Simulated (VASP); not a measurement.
Input for VASP

**INCAR**
```
SYSTEM = KF
PREC = Accurate
ENCUT = 520
EDIFF = 1E-6
NELM = 100
ALGO = Normal
LREAL = .FALSE.
LASPH = .TRUE.
ISMEAR = 0
SIGMA = 0.05
GGA = PE
LWAVE = .FALSE.
LCHARG = .FALSE.
ISIF = 2
IBRION = 2
NSW = 40
EDIFFG = -0.01
```

File KPOINTS:
```
Automatic mesh
0
Gamma
6 6 6
0 0 0
```

### POSCAR
```
KF
1
    0.0000000000     2.7285000000     2.7285000000
    2.7285000000     0.0000000000     2.7285000000
    2.7285000000     2.7285000000     0.0000000000
K F
1 1
Selective dynamics
Direct
 -0.0128275609   0.0128275609   0.0311526480 F F F
  0.5000000000   0.5000000000   0.5000000000 F F F
```

POTCAR, in this order: K_sv F (PBE.64 set). Program: vasp_std.

The resulting files:

File standard output:
```
 POSCAR found type information on POSCAR K F
 POSCAR found :  2 types and       2 ions
 Reading from existing POTCAR
 Reading from existing POTCAR
 LDA part: xc-table for (Slater+PW92), standard interpolation
 POSCAR, INCAR and KPOINTS ok, starting setup
 WAVECAR not read
 entering main loop
       N       E                     dE             d eps       ncg     rms          rms(c)
DAV:   1     0.108469353639E+03    0.10847E+03   -0.81593E+03  1632   0.126E+03
DAV:   2    -0.475566185310E+01   -0.11323E+03   -0.10501E+03  2112   0.324E+02
DAV:   3    -0.941151579384E+01   -0.46559E+01   -0.46366E+01  2140   0.618E+01
DAV:   4    -0.957546556338E+01   -0.16395E+00   -0.16384E+00  2540   0.938E+00
DAV:   5    -0.957660681590E+01   -0.11413E-02   -0.11412E-02  2104   0.946E-01    0.628E+00
DAV:   6    -0.831840045572E+01    0.12582E+01   -0.44645E+00  1836   0.179E+01    0.357E+00
DAV:   7    -0.829030949293E+01    0.28091E-01   -0.12990E-01  2296   0.313E+00    0.214E+00
DAV:   8    -0.828597929702E+01    0.43302E-02   -0.57854E-02  1808   0.281E+00    0.210E-01
DAV:   9    -0.828779789607E+01   -0.18186E-02   -0.64007E-03  2260   0.653E-01    0.120E-01
DAV:  10    -0.828838619278E+01   -0.58830E-03   -0.95286E-04  1900   0.305E-01    0.605E-02
DAV:  11    -0.828851376141E+01   -0.12757E-03   -0.38894E-04  1868   0.157E-01    0.218E-02
DAV:  12    -0.828850307765E+01    0.10684E-04   -0.71270E-05  2120   0.691E-02    0.660E-03
DAV:  13    -0.828850294804E+01    0.12961E-06   -0.49164E-06  1892   0.218E-02
   1 F= -.82885029E+01 E0= -.82885029E+01  d E =-.828850E+01
 reached required accuracy - stopping structural energy minimisation
```

File OUTCAR:
```
------------------------ aborting loop because EDIFF is reached ----------------------------------------
  FORCE on cell =-STRESS in cart. coord.  units (eV):
  Direction    XX          YY          ZZ          XY          YZ          ZX
  --------------------------------------------------------------------------------------
  Total        0.0043970     -0.1167337     -0.1415795     -0.0116895      0.0000000      0.0000000
  in kB        0.1734058     -4.6036772     -5.5835339     -0.4610047      0.0000000      0.0000000
  external PRESSURE =      -3.3379351 kB  Pullay stress =       0.0000000 kB
  volume of cell :       40.63
      direct lattice vectors                 reciprocal lattice vectors
     0.000000000  2.728500000  2.728500000    -0.183250870  0.183250870  0.183250870
     2.728500000  0.000000000  2.728500000     0.183250870 -0.183250870  0.183250870
     2.728500000  2.728500000  0.000000000     0.183250870  0.183250870 -0.183250870
  FREE ENERGIE OF THE ION-ELECTRON SYSTEM (eV)
  ---------------------------------------------------
  free  energy   TOTEN  =        -8.2885029480 eV

  energy  without entropy=       -8.2885029480  energy(sigma->0) =       -8.28850295

 reached required accuracy - stopping structural energy minimisation
```
(Selected blocks of OUTCAR.)

**Question.** The run ends quietly. Is anything wrong with it?

**Answer.** The cause: selective dynamics freezes every atom. The run ends without an error. Against the sound run, the energy per atom (σ→0) increases by 0.005 eV/atom; the pressure increases by 0.23 GPa; the band gap is nearly the same. To mend it, correct POSCAR.
File POSCAR:
```
KF
1
    0.0000000000     2.7285000000     2.7285000000
    2.7285000000     0.0000000000     2.7285000000
    2.7285000000     2.7285000000     0.0000000000
K F
1 1
Direct
 -0.0128275609   0.0128275609   0.0311526480
  0.5000000000   0.5000000000   0.5000000000
```
The mended run (PBE GGA, plane waves, VASP's PBE PAW potentials (set 64)) converges, and its OSZICAR ends with
```
   5 F= -.82988330E+01 E0= -.82988330E+01  d E =-.103301E-01
```

The compound is KF in the rock salt structure. The cell was not relaxed at this level, atoms are displaced from their ideal sites.
